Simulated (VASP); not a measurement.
Given:

```
CELL_PARAMETERS angstrom
      4.18666     2.08900     2.08900
      2.08900     4.18666     2.08900
      2.08900     2.08900     4.18666
ATOMIC_POSITIONS crystal
  Ni 0.00000 0.00000 0.00000
  Ni 0.50000 0.50000 0.50000
  O  0.25000 0.25000 0.25000
  O  0.75000 0.75000 0.75000
```
Starting moments (μB, in the order of the record's atoms Ni Ni O O): 1.4 -1.4 0.0 0.0.

The numbers are results of PBE GGA, VASP's PBE PAW potentials (set 64) (plane waves; VASP 6.6.1), not measurements. Run with 600 eV cut-off, 8×8×8 Γ-centred mesh, Gaussian smearing of 0.050 eV, potentials Ni O.

Each row applies one change to this cell, which was relaxed at other settings and keeps the small stress of the first row; at a fixed cut-off the stress holds a Pulay part, so it need not integrate to ΔE exactly. Stress is in GPa, positive when the cell is compressed; gaps are those on the k-mesh, and 0.00 means metallic.

```
change                                ΔE (meV/atom)         σxx         σyy         σzz  largest shear component, with its sign (GPa)  largest force (eV/Å)    gap (eV)
------------------------------------  -------------  ----------  ----------  ----------  --------------------------------------------  --------------------  ----------
none                                            0.0       -0.19       -0.19       -0.19                                         -0.12                 0.000        0.94
atom 1 (Ni) moved by 0.050 Å along x            2.5        0.28       -0.17       -0.17                                         -0.13                 0.406        0.93
uniaxial strain of +1.5 % along z               1.9       -1.93       -1.93       -4.89                                         -0.11                 0.000        0.91
atom 4 (O) moved by 0.075 Å along z      (withheld)  (withheld)  (withheld)  (withheld)                                    (withheld)            (withheld)  (withheld)
uniaxial strain of +1.5 % along y               1.9       -1.93       -4.89       -1.93                                         -0.11                 0.000        0.91
isotropic strain of -0.5 %                      1.5        2.85        2.85        2.85                                         -0.14                 0.000        0.94
atom 4 (O) moved by 0.100 Å along y      (withheld)  (withheld)  (withheld)  (withheld)                                    (withheld)            (withheld)  (withheld)
```

Question: Some entries are withheld; supply them.

Answer: 
- atom 4 (O) moved by 0.075 Å along z, ΔE (meV/atom): 4.2
- atom 4 (O) moved by 0.075 Å along z, σxx: -0.21
- atom 4 (O) moved by 0.075 Å along z, σyy: -0.21
- atom 4 (O) moved by 0.075 Å along z, σzz: 0.80
- atom 4 (O) moved by 0.075 Å along z, largest shear component, with its sign (GPa): -0.13
- atom 4 (O) moved by 0.075 Å along z, largest force (eV/Å): 0.462
- atom 4 (O) moved by 0.075 Å along z, gap (eV): 0.80
- atom 4 (O) moved by 0.100 Å along y, ΔE (meV/atom): 7.5
- atom 4 (O) moved by 0.100 Å along y, σxx: -0.24
- atom 4 (O) moved by 0.100 Å along y, σyy: 1.57
- atom 4 (O) moved by 0.100 Å along y, σzz: -0.24
- atom 4 (O) moved by 0.100 Å along y, largest shear component, with its sign (GPa): -0.13
- atom 4 (O) moved by 0.100 Å along y, largest force (eV/Å): 0.633
- atom 4 (O) moved by 0.100 Å along y, gap (eV): 0.74

Failed runs are left out, and for metals the shear rows, which the mesh's noise covers.

The compound is NiO in the rock salt, AFM-II order structure. The spin order is the one that the start imposed; others were not tried in this run.
